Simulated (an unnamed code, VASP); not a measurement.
# Ga2S3 (alpha-Ga2S3 ferroelectric layer, 1 layer): VASP beside the unnamed code

Aim: how closely do two programs agree when they are given the same cell, functional and k mesh? Of the first pair: The structure shown is the start of the unnamed-code relaxation below; VASP solves that cell, so the two are compared at the walk's first step.

Method: plane waves, with VASP 6.6.1 beside it; PBE, in the unnamed code.

## 1. Starting point

The cell holds 5 atoms: 3 S and 2 Ga. Cell: a = 3.650 Å, b = 3.650 Å, c = 22.204 Å, α = 90.0°, β = 90.0°, γ = 120.0°. Vacuum lies along c.

## 2. The unnamed code: relaxation, PBE

The unnamed code runs on its default PAW (the set named soft_2) files.

The two programs are compared at the cell with which this relaxation starts, whose forces are those of its first step.

The input, input.yaml:

```yaml
crystal:
  lattice:
    - [3.65, 0.0, 0.0]
    - [-1.825, 3.1609927238, 0.0]
    - [0.0, 0.0, 22.204285486]
  atoms:
    - { symbol: S, position: [0.0, 0.0, 0.3602908099] }
    - { symbol: Ga, position: [0.3333333333, 0.6666666667, 0.4110695039] }
    - { symbol: S, position: [0.3333333333, 0.6666666667, 0.5133020212] }
    - { symbol: Ga, position: [0.6666666667, 0.3333333333, 0.5834137511] }
    - { symbol: S, position: [0.0, 0.0, 0.6397091901] }
kpoints:
  mp_grid: { grid: [12, 12, 1] }
hamiltonian:
  xc: pbe
scf:
  occupations: { method: fermi_dirac, width: 0.05 }
  convergence: { dr2_threshold: 1.0e-08 }
efield:
  axis: 3
  dipole_correction: true
  ramp_position: 0.97
  ramp_width: 0.04
relax:
  f_tol: 0.01
  cell: { fix: [c, alpha, beta] }
output:
  write_potential: true
  write_density: true
  volumetric_format: npy
```

Launch:

```
$ dft run input.yaml --threads 4 --pin off --max-ram 8192MiB --backend cpu --events-out ev --progress --plain --runs-dir out
```

Numbers of over 12 decimals in the logs are rounded to 6 here.

Log:

```text
Warning: relax.cell: scf.convergence.dr2_threshold = 1e-8 eV is looser than the 5e-10 eV advised for a relaxation that steers and ends on the stress (1e-10 eV for each atom of the cell: 5). What an SCF threshold leaves in a stress goes as its square root, and in the free energy as the threshold itself, and one threshold admits the most on a small cell: [figures from the program's tests cut] Set scf.convergence.dr2_threshold to 5e-10 eV or tighter. The threshold is an SCF's pass mark: one that does not reach it within its budget of iterations ends unconverged, or closes short of it on a stop that the run arms, and scf.convergence.dr2_threshold's page says what that costs each kind of run
Engine: dft, x86_64-unknown-linux-gnu
Pseudopotentials: kind: paw
Pseudopotential: S, paw, valence charge 6, recommended cutoff 420 eV (normal), S.paw
Pseudopotential: Ga, paw, valence charge 13, recommended cutoff 420 eV (normal), Ga.paw
Functional definition: PBE
  parameter kappa = 0.804
  parameter beta = 0.066725
  exchange = pbe_x(kappa = kappa, mu = beta*pi^2/3)
  correlation = pbe_c(beta = beta)
Crystal: 5 atoms, lattice volume = 256.185 Å³
Basis set: ecut = 420 eV, 4947 PW (Γ), exchange–correlation on 50×50×300 points (8 copies of the dense FFT grid, shifted against one another)
Bands: 27, of which v1, the nominal top of the filled ones, is band 22 counted from 1 (21 counted from 0)
Symmetry: 6 space group operations
Space group: P3m1 (ITA 156), of the structure as read, at distance tolerance 6.4e-5 Å
k-points: 19 of 144 (time reversal used)
Non-local potential: S, projectors of the file, l = 0: 2, l = 1: 2, l = 2: 2
Non-local potential: Ga, projectors of the file, l = 0: 2, l = 1: 2, l = 2: 3, l = 3: 1
PAW form: soft (Blöchl's): semilocal exchange-correlation on the pseudo side does not see the compensation charge
PAW one-centre angular grid: S, 110 points (default); XC on 64 Gauss nodes
PAW one-centre angular grid: Ga, 590 points (default); XC on 64 Gauss nodes
Initial density: superposition of atomic densities (neutral atoms: chi_scale 0, normalization atom), corrected by the library's trained network
Initial wavefunctions: pseudopotential atomic-orbital guess
Functional: x = pbe(κ = 0.804, μ = 0.219515), c = pbe(β = 0.066725)
SCF iter   1: F=—  HF=-10275.144123 eV  |F-HF|=—  |Δ(HF+E_count)|=         —  Δρ=1.34e-3  dr2=3.43e-2  ethr=1.77e-3  p=-0.072 e·Å  D=-5.10e-2 V/Å  ΔV_dip=1.13 eV  dr2_dipole=1.57e-2  V_vac-E_F(+/−)=5.84/4.71 eV  ⟨swp⟩=7.8  Hψ=2676  notcnv=0
efield: sawtooth ramp at fractional position 0.9700 (set: `efield.ramp_position`, or a place that a band, a saddle search or an elastic batch's reference lends), width 0.0400; the density the first Hamiltonian is built on has a dipole p = -0.072 e·Å; the dipole correction subtracts the counter field D = -5.10e-2 V/Å, which shifts the + side's vacuum level by +1.13 eV against the − side's; the planar-averaged density in the ramp window peaks in size at 1.4e-5 e/Å³
preconditioner: auto → Resta (q_TF=auto, 2.034 Å⁻¹)  ε∞=2.3  [insulator: Δε(μ)=1.601 eV  Ē_g=13.444 eV  σ=0.050 eV  W_gap=1.00  n_scr=32 (ndim 8)  ℏωp=15.4 eV  f_vac=0.574  D(μ)=0.00/eV (n_scr^D=0)  ε∞_Penn≈2.3  vacuum switching on, ρ_ref=1.3e-2 e/Å³]
SCF iter   2: F=—  HF=-10275.148743 eV  |F-HF|=—  |Δ(HF+E_count)|=   4.62e-3  Δρ=1.78e-3  dr2=7.02e-2  ethr=7.81e-5  p=-0.121 e·Å  D=-8.52e-2 V/Å  ΔV_dip=1.89 eV  dr2_dipole=3.00e-2  V_vac-E_F(+/−)=6.18/4.29 eV  ⟨swp⟩=3.8  Hψ=1198  notcnv=0  defer=11
SCF iter   3: F=—  HF=-10275.139715 eV  |F-HF|=—  |Δ(HF+E_count)|=   9.03e-3  Δρ=4.05e-4  dr2=6.11e-4  ethr=7.81e-5  p=-0.093 e·Å  D=-6.58e-2 V/Å  ΔV_dip=1.46 eV  dr2_dipole=1.22e-4  V_vac-E_F(+/−)=5.99/4.53 eV  ⟨swp⟩=2.4  Hψ=694  notcnv=0  defer=10
SCF iter   4: F=—  HF=-10275.139968 eV  |F-HF|=—  |Δ(HF+E_count)|=   2.53e-4  Δρ=1.76e-4  dr2=1.49e-4  ethr=1.39e-6  p=-0.096 e·Å  D=-6.78e-2 V/Å  ΔV_dip=1.51 eV  dr2_dipole=1.54e-6  V_vac-E_F(+/−)=6.02/4.52 eV  ⟨swp⟩=2.1  Hψ=1083  notcnv=0  defer=8
SCF iter   5: F=—  HF=-10275.140078 eV  |F-HF|=—  |Δ(HF+E_count)|=   1.10e-4  Δρ=6.33e-5  dr2=7.98e-6  ethr=3.40e-7  p=-0.096 e·Å  D=-6.81e-2 V/Å  ΔV_dip=1.51 eV  dr2_dipole=2.60e-8  V_vac-E_F(+/−)=6.02/4.51 eV  ⟨swp⟩=2.3  Hψ=944  notcnv=0  defer=8
SCF iter   6: F=—  HF=-10275.140166 eV  |F-HF|=—  |Δ(HF+E_count)|=   8.85e-5  Δρ=2.82e-5  dr2=2.57e-6  ethr=1.81e-8  p=-0.097 e·Å  D=-6.82e-2 V/Å  ΔV_dip=1.51 eV  dr2_dipole=7.68e-9  V_vac-E_F(+/−)=6.03/4.51 eV  ⟨swp⟩=2.1  Hψ=938  notcnv=0  defer=9
[...]
efield: sawtooth ramp at fractional position 0.9700 (set: `efield.ramp_position`, or a place that a band, a saddle search or an elastic batch's reference lends), width 0.0400; the density the first Hamiltonian is built on has a dipole p = -0.089 e·Å; the dipole correction subtracts the counter field D = -6.28e-2 V/Å, which shifts the + side's vacuum level by +1.40 eV against the − side's; the planar-averaged density in the ramp window peaks in size at 2.7e-6 e/Å³
[...]
Initial wavefunctions: pseudopotential atomic-orbital guess (no wavefunctions were taken with the density)
iter 1 solved again at ethr=1.53e-7 eV; its pass at ethr=3.10e-3 eV (dr2=6.71e-5 eV) is discarded
SCF iter   1: F=—  HF=-10275.238956 eV  |F-HF|=—  |Δ(HF+E_count)|=         —  Δρ=3.61e-6  dr2=1.92e-8  ethr=1.53e-7  p=-0.088 e·Å  D=-6.26e-2 V/Å  ΔV_dip=1.39 eV  dr2_dipole=1.11e-10  V_vac-E_F(+/−)=5.94/4.55 eV  ⟨swp⟩=4.2  Hψ=4606  notcnv=0
efield: sawtooth ramp at fractional position 0.9700 (set: `efield.ramp_position`, or a place that a band, a saddle search or an elastic batch's reference lends), width 0.0400; the density the first Hamiltonian is built on has a dipole p = -0.088 e·Å; the dipole correction subtracts the counter field D = -6.26e-2 V/Å, which shifts the + side's vacuum level by +1.39 eV against the − side's; the planar-averaged density in the ramp window peaks in size at 2.7e-6 e/Å³
eigensolver tolerance schedule: the retry pair's looser diagonalisation over-reported the residual by 3502.30 of it (diagonalisation noise at 0.21 of the residual, at the tolerance the schedule requests for it); recorded, not acted on — ethr = c·dr2/N_el stays at c = 1.0e-1
preconditioner: auto → Resta (q_TF=auto, 2.035 Å⁻¹)  ε∞=2.3  [insulator: Δε(μ)=1.652 eV  Ē_g=13.630 eV  σ=0.050 eV  W_gap=1.00  n_scr=32 (ndim 8)  ℏωp=15.4 eV  f_vac=0.584  D(μ)=0.00/eV (n_scr^D=0)  ε∞_Penn≈2.3  vacuum switching on, ρ_ref=1.3e-2 e/Å³]
SCF iter   2: F=—  HF=-10275.238996 eV  |F-HF|=—  |Δ(HF+E_count)|=   3.98e-5  Δρ=2.44e-6  dr2=1.00e-8  ethr=4.35e-11  p=-0.088 e·Å  D=-6.26e-2 V/Å  ΔV_dip=1.39 eV  dr2_dipole=1.06e-9  V_vac-E_F(+/−)=5.94/4.55 eV  ⟨swp⟩=3.3  Hψ=1381  notcnv=0
SCF iter   3: F=—  HF=-10275.238996 eV  |F-HF|=—  |Δ(HF+E_count)|=   4.71e-9  Δρ=1.01e-6  dr2=1.09e-8  ethr=2.27e-11  p=-0.088 e·Å  D=-6.26e-2 V/Å  ΔV_dip=1.39 eV  dr2_dipole=3.79e-9  V_vac-E_F(+/−)=5.94/4.55 eV  ⟨swp⟩=12.8  Hψ=3961  notcnv=0
SCF iter   4: F=-10275.238996 eV  HF=-10275.238996 eV  |F-HF|=3.10e-9  |Δ(HF+E_count)|=  2.55e-10  Δρ=3.84e-7  dr2=2.45e-9  ethr=2.27e-11  p=-0.088 e·Å  D=-6.26e-2 V/Å  ΔV_dip=1.39 eV  dr2_dipole=9.69e-10  V_vac-E_F(+/−)=5.94/4.55 eV  ⟨swp⟩=6.9  Hψ=3296  notcnv=0
SCF 6 converged in 4 iterations: F = -10275.238996 eV  dr2 = 2.45e-9
relax step   6: F+E_penalty+E_count = -10275.23899621 eV  Δ(F+E_penalty+E_count) = +7.282e-5 eV  max|allowed force component| = 9.603e-3 eV/Å  Δτ_max = 0.0000 Å  P = +0.005 GPa  Ω = 255.401 Å³  fix = [c, alpha, beta]  reactions: c +0.007 GPa  stress off target by 3.60e-3 GPa on what of the cell is left free  SCF on the basis re-selected at this cell (its energy is not comparable with the rows above)  (4 SCF iters)
basis re-selected at this cell: Δ(F+E_penalty+E_count) = +7.282e-5 eV, ΔP = +0.001 GPa vs the last step (what re-selecting the basis moved, of the pressure what is left beyond the Pulay correction that the steps carried, after the strain that the cell walked since its last selection, with what the two solves' SCF thresholds leave and, on support functions, any second-order correction that the steps lacked; it is no m [...]
SCF converged after 4 iterations
Free energy (F): -10275.238996 eV
Harris-Foulkes:  -10275.238996 eV  (|F-HF|=3.10e-9)
Internal energy: -10275.238996 eV  (E = F + TS)
E sigma→0 (E₀):  -10275.238996 eV
Fermi energy:    -0.353203 eV
Dipole field:    D = -0.062624 V/Å  (p = -0.088390 e·Å, saw-weighted, corrected)
Work function:   Φ+ = 5.9362 eV   Φ− = 4.5457 eV
Levels:          The Fermi level and band energies are counted from a zero that moves with the ramp; work functions are not
--- Per-component energies (eV) ---
  E_band       = -469.495603
  E_kinetic    = 549.420069
  E_local      = -29141.252347  (includes V_loc(G=0)·N_el)
  E_nonlocal   = 941.042901
  E_hartree    = 14202.697695
  E_xc         = -426.785290
  E_vxc        = -374.951437  (∫ρ·V_xc dr)
  E_paw        = -5785.861973  (= ΣΔE_a)
  E_vpaw       = -849.789111  (= ΣTr[D̂ρ^β])
  E_aug_tail   = -0.000213  (compensation charges beyond the density's cutoff)
  E_efield     = 0.002768  (sawtooth field / dipole correction)
  E_vefield    = 0.638900  (∫n·V_field dr)
  E_ewald      = 9385.497393
  E_smearing   = -0.000000  (= −TS)
  E_closure    = -0.000000  (closes the sum)
  Σ components = -10275.238996   (vs F -10275.238996, Δ=0.00e0)
--- Forces (eV/Å), atoms counted from 1 ---
  atom   1  S      0.00000000     0.00000000     0.00708949
  atom   2  Ga    -0.00000000    -0.00000000    -0.00960036
  atom   3  S      0.00000000     0.00000000    -0.00572325
  atom   4  Ga     0.00000000     0.00000000     0.00782890
  atom   5  S     -0.00000000    -0.00000000     0.00042032
  max |Σ_I F_I| component: 1.51e-5 eV/Å
--- Stress (GPa, compression-positive) ---
        0.003597       0.000000       0.000000
        0.000000       0.003597       0.000000
        0.000000       0.000000       0.007221
  P = ⅓ Tr σ = 0.0048 GPa (0.048 kbar)
--- Band table (eV; the first three rows and the last of 19) ---
  k-point 0: bands = [... 18 lower, -1.5615, -1.5615, -1.4348, -1.4348, 0.4151, 1.6838, 3.2415, 3.7683, ... 1 higher]
  k-point 1: bands = [... 18 lower, -2.0889, -1.8485, -1.5798, -1.2864, 0.8011, 1.9958, 3.3701, 3.6338, ... 1 higher]
  k-point 2: bands = [... 18 lower, -2.3792, -2.2593, -1.9456, -1.2364, 1.3177, 2.1626, 3.0831, 4.0576, ... 1 higher]
  k-point 18: bands = [... 18 lower, -3.8744, -3.5752, -3.0883, -1.5826, 1.3443, 2.0464, 3.5181, 4.5040, ... 1 higher]
--- Relaxed structure (5 steps of the walk, 5 accepted, 1 SCFs on fresh bases) ---
  F+E_penalty+E_count = -10275.23899621 eV   max|allowed force component| = 9.603e-3 eV/Å   (the final SCF, on the basis selected at the relaxed cell)
  cell:  # Å, volume = 255.4007 Å³
    - [3.644411, 0.0, 0]
    - [-1.822205, 3.156152, 0]
    - [0, 0, 22.204285486]
  atoms:
    - { symbol: S, position: [-8.79883338695877e-18, -3.330669073907781e-17, 0.365625] }
    - { symbol: Ga, position: [0.333333, 0.666667, 0.413061] }
    - { symbol: S, position: [0.333333, 0.666667, 0.512880] }
    - { symbol: Ga, position: [0.666667, 0.333333, 0.582479] }
    - { symbol: S, position: [-2.1520626204939875e-17, -3.330669073907783e-17, 0.633741] }
```

The job ended after 45 s (4 threads of Intel Xeon Platinum 8259CL at 2.50GHz (Skylake/Cascade Lake), shared host; peak memory 0.61 GiB).

## 3. VASP: single point, PBE, start cell, pair 1

The same cell, functional, mesh and smearing now go to VASP, with its own data sets.

Lines of VASP's logs that name or quote its potential files are left out.

The input, INCAR:

```
SYSTEM = Ga2S3
PREC = Accurate
ENCUT = 400
EDIFF = 1E-06
NELM = 120
ISMEAR = -1
SIGMA = 0.05
LREAL = .FALSE.
ALGO = Normal
GGA = PE
NBANDS = 28
LORBIT = 11
LWAVE = .FALSE.
LCHARG = .FALSE.
ISIF = 2
LDIPOL = .TRUE.
IDIPOL = 3
DIPOL = 0.5 0.5 0.502
LVHAR = .TRUE.
LASPH = .TRUE.
GGA_COMPAT = .FALSE.
EFERMI = MIDGAP
NELMDL = -8
KPAR = 2
```

The input, POSCAR:

```
Ga2S3
1.0
    3.6500000000      0.0000000000      0.0000000000
   -1.8250000000      3.1609930000      0.0000000000
    0.0000000000      0.0000000000     22.2042850000
S Ga
3 2
Direct
    0.0000000000      0.0000000000      0.3602908177
    0.3333332279      0.6666664558      0.5133020496
    0.0000000000      0.0000000000      0.6397091823
    0.3333332279      0.6666664558      0.4110695300
    0.6666666139      0.3333332279      0.5834137420
```

The input, KPOINTS:

```
Automatic mesh
0
Gamma
12 12 1
0 0 0
```

Potentials, in the order of the species: S and Ga_d (PBE family, release 64).

Launch:

```
$ mpirun -np 2 vasp_std
```

Log:

```text
[banner, memory and clock lines left out]
running    2 mpi-ranks, on    1 nodes
 distrk:  each k-point on    1 cores,    2 groups
 distr:  one band on    1 cores,    1 groups

 POSCAR found type information on POSCAR S Ga
 POSCAR found :  2 types and       5 ions
 LDA part: xc-table for (Slater+PW92), standard interpolation
 POSCAR, INCAR and KPOINTS ok, starting setup
 FFT: planning ... GRIDC
 FFT: planning ... GRID_SOFT
 FFT: planning ... GRID
 WAVECAR not read
 entering main loop
       N       E                     dE             d eps       ncg     rms          rms(c)
DAV:   1     0.314969870015E+03    0.31497E+03   -0.17581E+04  1160   0.132E+03
DAV:   2     0.212002399727E+02   -0.29377E+03   -0.28536E+03  1328   0.319E+02
DAV:   3    -0.196022821576E+02   -0.40803E+02   -0.40298E+02  1288   0.121E+02
DAV:   4    -0.219478963144E+02   -0.23456E+01   -0.23374E+01  1600   0.311E+01
DAV:   5    -0.219852774458E+02   -0.37381E-01   -0.37360E-01  1476   0.351E+00
DAV:   6    -0.219862664474E+02   -0.98900E-03   -0.98892E-03  1628   0.626E-01
DAV:   7    -0.219862909206E+02   -0.24473E-04   -0.24472E-04  1540   0.850E-02
DAV:   8    -0.219862914999E+02   -0.57935E-06   -0.57933E-06  1508   0.139E-02    0.956E+00
DAV:   9    -0.210774130017E+02    0.90888E+00   -0.21802E+00  1680   0.325E+01    0.717E+00
DAV:  10    -0.210627747308E+02    0.14638E-01   -0.11555E+00  1240   0.694E+00    0.202E+00
DAV:  11    -0.210534962591E+02    0.92785E-02   -0.15981E-01  1432   0.462E+00    0.992E-01
DAV:  12    -0.210515013515E+02    0.19949E-02   -0.26880E-02  1532   0.103E+00    0.480E-01
DAV:  13    -0.210514386667E+02    0.62685E-04   -0.39261E-03  1232   0.535E-01    0.204E-01
DAV:  14    -0.210514437166E+02   -0.50499E-05   -0.10780E-03  1300   0.229E-01    0.113E-01
[...]
DAV:  20    -0.210517393721E+02   -0.34969E-04   -0.27512E-06  1068   0.826E-03    0.573E-03
DAV:  21    -0.210517603997E+02   -0.21028E-04   -0.15730E-06   948   0.606E-03    0.493E-03
DAV:  22    -0.210517648244E+02   -0.44246E-05   -0.49995E-07   908   0.352E-03    0.174E-03
DAV:  23    -0.210517715885E+02   -0.67641E-05   -0.36194E-07   888   0.303E-03    0.164E-03
DAV:  24    -0.210517748303E+02   -0.32417E-05   -0.78401E-08   804   0.292E-03    0.148E-03
DAV:  25    -0.210517812612E+02   -0.64310E-05   -0.24443E-07   820   0.171E-03    0.872E-04
DAV:  26    -0.210517828901E+02   -0.16289E-05   -0.39567E-08   800   0.126E-03    0.608E-04
DAV:  27    -0.210517837896E+02   -0.89947E-06   -0.26435E-08   792   0.739E-04
   1 F= -.21051784E+02 E0= -.21051784E+02  d E =-.536268E-07
```

(Part 1 of 2 ends here.)

[Lines on the potential files, build, host, timing and source positions are cut from VASP's logs without a mark.]

[Logs are printed without paths, hosts, clocks, repeated set-up lines and the standing remarks that a program may print on its own settings, such as how far it seeks lower states.]

[Hosts, paths, dates, database ids (printed as entryN), source tags and the programs' standing remarks are cut or masked in the printed files.]

[VASP runs that did not converge can be left out without a line of their own.]
